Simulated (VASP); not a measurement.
# YbGe2Ru2 (I4/mmm) in VASP: single point with r2SCAN

Aim: the single point of YbGe2Ru2 with r2SCAN.

All numbers are computed with VASP 6.6.1; they aren't measurements. Logs are shortened: lines on timing, memory, paths and dates and some standing lists are left out, and cuts for length are marked.

## 1. The cell of the first run

It takes space group I4/mmm (No. 139, tetragonal). Conventional cell: a = 4.124 Å, b = 4.124 Å, c = 10.219 Å, α = 90.00°, β = 90.00°, γ = 90.00°. Ge (site symmetry 4mm) has 4 Ru at 2.42 Å and 1 Ge at 2.59 Å and 4 Yb at 3.19 Å within 3.2 Å. Within 4.2 Å of Yb (site symmetry 4/mmm) lie 10 Ge at 3.19 to 3.82 Å and 8 Ru at 3.28 Å and 4 Yb at 4.12 Å. Within 3.2 Å of Ru (site symmetry -4m2) lie 4 Ge at 2.42 Å and 4 Ru at 2.92 Å.

## 2. Single point, r2SCAN

POSCAR reads:

```
YbGe2Ru2
1.0
    0.0000000000      4.1242280000      0.0000000000
    4.1242280000      0.0000000000      0.0000000000
    2.0621140000      2.0621140000     -5.1095960000
Ge Yb Ru
2 1 2
Direct
    0.3733377730      0.3733377730      0.2533244539
    0.6266622270      0.6266622270      0.7466755461
    0.0000000000      0.0000000000      0.0000000000
    0.7500000000      0.2500000000      0.5000000000
    0.2500000000      0.7500000000      0.5000000000
```

INCAR.step1 reads:

```
PREC     = Accurate       # precision mode
ENCUT    = 520            # plane-wave cutoff, eV
ISMEAR   = -1             # smearing method
SIGMA    = 0.1            # smearing width, eV
LREAL    = False          # projectors in reciprocal space
LASPH    = True           # aspherical terms in the spheres
NELM     = 60             # most SCF steps
NBANDS   = 48             # bands
GGA      = PE             # functional
ALGO     = Normal         # electronic algorithm
EDIFF    = 1E-4           # SCF threshold, eV
LWAVE    = True           # write WAVECAR
LCHARG   = False          # write CHGCAR
```

INCAR.step2 reads:

```
PREC     = Accurate       # precision mode
ENCUT    = 520            # plane-wave cutoff, eV
EDIFF    = 1E-7           # SCF threshold, eV
ISMEAR   = -1             # smearing method
SIGMA    = 0.1            # smearing width, eV
LREAL    = False          # projectors in reciprocal space
LASPH    = True           # aspherical terms in the spheres
NELM     = 60             # most SCF steps
ALGO     = Normal         # electronic algorithm
ISIF     = 2              # what is computed and relaxed
LWAVE    = False          # write WAVECAR
LCHARG   = False          # write CHGCAR
METAGGA  = R2SCAN         # meta-GGA
LMIXTAU  = True         
NBANDS   = 48             # bands
ISTART   = 1
```

KPOINTS reads:

```
Automatic mesh
0
Gamma
  6 6 6
```

Potentials or basis: VASP PAW PBE potentials, release 64 (Ge_d, Yb, Ru_pv).

Run with:

```sh
$ cat potpaw_PBE.64/Ge_d/POTCAR potpaw_PBE.64/Yb/POTCAR potpaw_PBE.64/Ru_pv/POTCAR > POTCAR
$ cp INCAR.step1 INCAR
$ mpirun -np 1 vasp_std > vasp.out
$ cp INCAR.step2 INCAR
$ mpirun -np 1 vasp_std > vasp.out
```

OUTCAR:

```text
PREC = Accurate
   ENCUT = 520
   EDIFF = 1E-7
   ISMEAR = -1
   LREAL = False
   LASPH = True
   NELM = 60
   ISIF = 2
   METAGGA = R2SCAN
   ISTART = 1

 ion  position               nearest neighbor table
   1  0.373  0.373  0.253-   5 2.42   4 2.42   4 2.42   5 2.42   2 2.59   3 3.19   3 3.19   3 3.19
                             3 3.19
   2  0.627  0.627  0.747-   5 2.42   4 2.42   4 2.42   5 2.42   1 2.59   3 3.19   3 3.19   3 3.19
                             3 3.19
   3  0.000  0.000  0.000-   1 3.19   2 3.19   2 3.19   2 3.19   1 3.19   1 3.19   2 3.19   1 3.19
                             5 3.28   4 3.28   5 3.28   4 3.28   4 3.28   5 3.28   5 3.28   4 3.28
   4  0.750  0.250  0.500-   1 2.42   2 2.42   2 2.42   1 2.42   5 2.92   5 2.92   5 2.92   5 2.92
                             3 3.28   3 3.28   3 3.28   3 3.28
   5  0.250  0.750  0.500-   1 2.42   2 2.42   2 2.42   1 2.42   4 2.92   4 2.92   4 2.92   4 2.92
                             3 3.28   3 3.28   3 3.28   3 3.28

  LATTYP: Found a body centered tetragonal cell.
 ALAT       =     4.1242280000
 C/A-ratio  =     2.4778436110

  Lattice vectors:

 A1 = (  -2.0621140000,   2.0621140000,   5.1095960000)
 A2 = (   2.0621140000,  -2.0621140000,   5.1095960000)
 A3 = (   2.0621140000,   2.0621140000,  -5.1095960000)

Analysis of symmetry for initial positions (statically):
=====================================================================
 Subroutine PRICEL returns:
 Original cell was already a primitive cell.

 Routine SETGRP: Setting up the symmetry group for a
 body centered tetragonal supercell.

 Subroutine GETGRP returns: Found 16 space group operations
 (whereof 16 operations were pure point group operations)
 out of a pool of 16 trial point group operations.

The static configuration has the point symmetry D_4h.

Analysis of symmetry for dynamics (positions and initial velocities):
=====================================================================
 Subroutine PRICEL returns:
 Original cell was already a primitive cell.

 Routine SETGRP: Setting up the symmetry group for a
 body centered tetragonal supercell.

 Subroutine GETGRP returns: Found 16 space group operations
 (whereof 16 operations were pure point group operations)
 out of a pool of 16 trial point group operations.

The dynamic configuration has the point symmetry D_4h.

 Subroutine INISYM returns: Found 16 space group operations
 (whereof 16 operations are pure point group operations),
 and found     1 'primitive' translations

----------------------------------------------------------------------------------------

                                     Primitive cell

  volume of cell :      86.9104

  direct lattice vectors                    reciprocal lattice vectors
     0.000000000  4.124228000  0.000000000     0.000000000  0.242469621  0.097855095
     4.124228000  0.000000000  0.000000000     0.242469621  0.000000000  0.097855095
     2.062114000  2.062114000 -5.109596000     0.000000000  0.000000000 -0.195710189

  length of vectors
     4.124228000  4.124228000  5.883247367     0.261471101  0.261471101  0.195710189

  position of ions in fractional coordinates (direct lattice)
     0.373337773  0.373337773  0.253324454
     0.626662227  0.626662227  0.746675546
     0.000000000  0.000000000  0.000000000
     0.750000000  0.250000000  0.500000000
     0.250000000  0.750000000  0.500000000

  ion indices of the primitive-cell ions
   primitive index   ion index
                 1           1
                 2           2
                 3           3
                 4           4
                 5           5

----------------------------------------------------------------------------------------

 KPOINTS: Automatic mesh

Automatic generation of k-mesh.
 Grid dimensions read from file:
 generate k-points for:    6    6    6

 Generating k-lattice:

  Cartesian coordinates                     Fractional coordinates (reciprocal lattice)
     0.000000000  0.040411603  0.016309182     0.166666667  0.000000000  0.000000000
     0.040411603  0.000000000  0.016309182     0.000000000  0.166666667  0.000000000
     0.000000000  0.000000000 -0.032618365     0.000000000  0.000000000  0.166666667

  Length of vectors
     0.043578517  0.043578517  0.032618365

  Shift w.r.t. Gamma in fractional coordinates (k-lattice)
     0.000000000  0.000000000  0.000000000

 Subroutine IBZKPT returns following result:
 ===========================================

 Found     30 irreducible k-points:

 Following reciprocal coordinates:
            Coordinates               Weight
  0.000000  0.000000  0.000000      1.000000
  0.166667  0.000000 -0.000000      8.000000
  0.333333  0.000000  0.000000      8.000000
  0.500000  0.000000  0.000000      4.000000
  0.166667  0.166667 -0.000000      8.000000
  0.333333  0.166667  0.000000     16.000000
[... 16 lines left out ...]
 -0.333333 -0.333333  0.166667      4.000000
 -0.166667 -0.333333  0.166667     16.000000
 [... further k-points ...]
   k-points           NKPTS =     30   k-points in BZ     NKDIM =     30   number of bands    NBANDS=     48
   number of dos      NEDOS =    301   number of ions     NIONS =      5
   total plane-waves  NPLWV =  49152
   dimension x,y,z NGX =    32 NGY =   32 NGZ =   48
   dimension x,y,z NGXF=    64 NGYF=   64 NGZF=   96
   ions per type =               2   1   2
   NGX,Y,Z   is equivalent  to a cutoff of  12.90, 12.90, 13.56 a.u.
   NGXF,Y,Z  is equivalent  to a cutoff of  25.80, 25.80, 27.13 a.u.
 SYSTEM =  unknown system
   PREC   = accura    normal or accurate (medium, high low for compatibility)
   ISTART =      1    job   : 0-new  1-cont  2-samecut
   ICHARG =      0    charge: 1-file 2-atom 10-const
   ISPIN  =      1    spin polarized calculation?
   LNONCOLLINEAR =      F non collinear calculations
   LSORBIT =      F    spin-orbit coupling
   LASPH  =      T    aspherical Exc in radial PAW
   ENCUT  =  520.0 eV  38.22 Ry    6.18 a.u.   7.67  7.67 10.94*2*pi/ulx,y,z
   NELM   =     60;   NELMIN=  2; NELMDL=  0     # of ELM steps
   EDIFF  = 0.1E-06   stopping-criterion for ELM
   LREAL  =      F    real-space projection
   EDIFFG = 0.1E-05   stopping-criterion for IOM
   NSW    =      0    number of steps for IOM
   IBRION =     -1    ionic relax: 0-MD 1-quasi-New 2-CG
   NFREE  =      0    steps in history (QN), initial steepest desc. (CG)
   ISIF   =      2    stress and relaxation
   ISYM   =      2    0-nonsym 1-usesym 2-fastsym
   POTIM  = 0.5000    time-step for ionic-motion
   TEBEG  =    0.0;   TEEND  =   0.0 temperature during run
   PSTRESS=    0.0 pullay stress
   NELECT =      80.0000    total number of electrons
   NUPDOWN=      -1.0000    fix difference up-down
   EMIN   =  10.00;   EMAX   =-10.00  energy-range for DOS
   EFERMI =   0.00;   METHOD = LEGACY
   ISMEAR =    -1;   SIGMA  =   0.10  broadening in eV -4-tet -1-fermi 0-gaus
   EFERMI_NEDOS =   21; number of points for ismear=-14 and -15
   IALGO  =     38    algorithm
   IMIX   =      4    mixing-type and parameters
     AMIX     =   0.40;   BMIX     =  1.00
     AMIX_MAG =   1.60;   BMIX_MAG =  1.00
  volume/ion in A,a.u.               =      17.38       117.30
  Fermi-wavevector in a.u.,A,eV,Ry     =   1.592505  3.009398 34.505366  2.536073
  Thomas-Fermi vector in A             =   2.690880
   LORBIT       =      0    0 simple, 1 ext, 2 COOP (PROOUT), +10 PAW based schemes
   METAGGA = R2SCAN    functional components
   LHFCALC =     F    Hartree Fock is set to
   AEXX    =    0.0000 exact exchange contribution
   IVDW    =     0    specifies the selected vdW correction
   LEPSILON=     F    determine dielectric tensor
   LRPA    =     F    only Hartree local field effects (RPA)
 non-spin polarized calculation
  energy-cutoff  :      520.00
  volume of cell :       86.91
 maximum number of plane-waves:      2361
 NGX is ok and might be reduce to    32
   NGX = 15   NGY = 15   NGZ = 21

 number of electron      79.9999997 magnetization

 Free energy of the ion-electron system (eV)
  ---------------------------------------------------
  ext. energy  EPLUGINS =         0.00000000
  ---------------------------------------------------
  free energy    TOTEN  =      -117.28079174 eV

  energy without entropy =     -117.07728239  energy(sigma->0) =     -117.17903706

 E-fermi :   7.3044     XC(G=0): -13.2593

 val. band max:        7.2944888730   @ k =  -0.1667   0.1667   0.0000
 cond. band min:       7.3223743159   @ k =  -0.1667   0.0000   0.1667
 fundamental gap:      0.0278854429
 Fermi energy:         7.3044017114

 k-point     1 :       0.0000    0.0000    0.0000
  band No.  band energies     occupation
      1     -45.8546      2.00000
      2     -36.2959      2.00000
      3     -36.2959      2.00000
      4     -36.1163      2.00000
      5     -36.0533      2.00000
      6     -36.0393      2.00000
[... 40 lines left out ...]
     47      11.9544      0.00000
     48      13.0100      0.00000

 k-point     2 :       0.1667    0.0000   -0.0000
  band No.  band energies     occupation
      1     -45.8543      2.00000
      2     -36.2805      2.00000
      3     -36.2789      2.00000
      4     -36.1117      2.00000
      5     -36.0588      2.00000
      6     -36.0567      2.00000
[... 40 lines left out ...]
     47      13.2156      0.00000
     48      13.6052      0.00000

 k-point     3 :       0.3333    0.0000    0.0000
  band No.  band energies     occupation
      1     -45.8537      2.00000
      2     -36.2372      2.00000
      3     -36.2324      2.00000
      4     -36.1090      2.00000
      5     -36.1042      2.00000
      6     -36.0995      2.00000
[... 40 lines left out ...]
     47      12.8067      0.00000
     48      13.5704      0.00000

 k-point     4 :       0.5000    0.0000    0.0000
  band No.  band energies     occupation
      1     -45.8534      2.00000
      2     -36.1750      2.00000
      3     -36.1748      2.00000
      4     -36.1686      2.00000
      5     -36.1685      2.00000
      6     -36.0836      2.00000
[... 958 lines left out ...]
     47      12.7368      0.00000
     48      13.0288      0.00000

 k-point    23 :      -0.3333   -0.3333    0.1667
  band No.  band energies     occupation
      1     -45.8528      2.00000
      2     -36.3237      2.00000
      3     -36.2607      2.00000
      4     -36.0908      2.00000
      5     -36.0848      2.00000
      6     -36.0749      2.00000
[... 40 lines left out ...]
     47      12.6876      0.00000
     48      13.0863      0.00000

 k-point    24 :      -0.1667   -0.3333    0.1667
  band No.  band energies     occupation
      1     -45.8535      2.00000
      2     -36.2955      2.00000
      3     -36.1855      2.00000
      4     -36.1579      2.00000
      5     -36.0970      2.00000
      6     -36.0699      2.00000
[... 40 lines left out ...]
     47      12.4242      0.00000
     48      12.4777      0.00000

 [... further k-points ...]
[... 5 lines left out ...]
  --------------------------------------------------------------------------------------
  -------------------------------------------------------------------------------------
  Total        2.2740632      2.2740632     -0.3082912      0.0000000     -0.0000000     -0.0000000
  in kB       41.9219245     41.9219245     -5.6832893      0.0000000     -0.0000000     -0.0000000
  external PRESSURE =      26.0535199 kB  Pullay stress =       0.0000000 kB

 VOLUME and BASIS-vectors are now :
 -----------------------------------------------------------------------------
  energy-cutoff  :      520.00
  volume of cell :       86.91
      direct lattice vectors                 reciprocal lattice vectors
     0.000000000  4.124228000  0.000000000     0.000000000  0.242469621  0.097855095
     4.124228000  0.000000000  0.000000000     0.242469621  0.000000000  0.097855095
     2.062114000  2.062114000 -5.109596000     0.000000000  0.000000000 -0.195710189

 POSITION                                       TOTAL-FORCE (eV/Angst)
 -----------------------------------------------------------------------------------
      2.06211      2.06211     -1.29439         0.000000      0.000000      0.038677
      4.12423      4.12423     -3.81521        -0.000000     -0.000000     -0.038677
      0.00000      0.00000      0.00000        -0.000000     -0.000000      0.000000
      2.06211      4.12423     -2.55480        -0.000000     -0.000000      0.000000
      4.12423      2.06211     -2.55480        -0.000000     -0.000000      0.000000
 -----------------------------------------------------------------------------------
    total drift:                                0.000000     -0.000000      0.000000

  FREE ENERGIE OF THE ION-ELECTRON SYSTEM (eV)
  ---------------------------------------------------
  free  energy   TOTEN  =      -117.2807917365 eV

  energy  without entropy=     -117.0772823915  energy(sigma->0) =     -117.17903706
```

It took 50 min on 1 thread of AMD EPYC 7R13, shared host; peak memory 0.29 GiB.

What came out:

* Free energy: -117.2808 eV
* Pressure: 2.6 GPa
* Largest force: 0.039 eV/Å
* Band gap on the k mesh: zero (band 40 reaches 7.93 eV, above the bottom of band 41 at 6.98 eV)

Forces on the atoms (eV/Å):
```
Ge   0.000  0.000  0.039
Ge   0.000  0.000 -0.039
Yb   0.000  0.000  0.000
Ru   0.000  0.000  0.000
Ru   0.000  0.000  0.000
```

Levels at points of the mesh, in eV from the Fermi level:
```
           k point  band 37  band 38  band 39  band 40  band 41  band 42  band 43  band 44
(0.00, 0.00, 0.00)    -0.42    -0.18     0.22     0.22     0.24     0.92     1.76     3.63
(0.50, 0.00, 0.00)    -0.45    -0.44    -0.39    -0.24    -0.12     1.46     3.26     3.42
(0.50, 0.50, 0.00)    -0.47    -0.44    -0.38    -0.33    -0.31    -0.16     2.01     2.40
(0.00, 0.00, 0.50)    -0.40     0.24     0.62     0.62     1.21     1.76     3.07     4.13
```

Caveat: the PAW data sets were made with another functional, which shifts forces and pressure a little; spin-orbit coupling is left out, which moves the levels of the heavy elements; without U or exact exchange the f levels are misplaced, which can shift volumes. Spin polarisation is off, so any magnetic state and its effect on volume and gap are missing.
